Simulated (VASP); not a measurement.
Input:

```
VN
1.0
    0.00000     2.08044     2.08044
    2.08044     0.00000     2.08044
    2.08044     2.08044     0.00000
V N
1 1
Cartesian
  0.00000   0.00000   0.00000
  2.08044   2.08044   2.08044
```

The numbers are results of PBE GGA, VASP's PBE PAW potentials (set 64) (plane waves; VASP), not measurements. Settings: 520 eV cut-off, 15×15×15 Γ-centred mesh, first-order Methfessel-Paxton smearing of 0.10 eV, potentials V_sv N.

Problem. Give the stress tensor in GPa (positive for a compressed cell).

Solution. 
```
-8.78   0.00   0.00
 0.00  -8.78   0.00
 0.00   0.00  -8.78
```
The pressure is its mean diagonal, -8.78 GPa.

The compound is VN in the rock salt structure, which distorts at low temperature. This cell is one point of a volume scan, at 1.03 of the reference volume. The run is not spin-polarised, so no magnetic state was tried. VASP warned that the highest band is occupied, so more bands are needed.
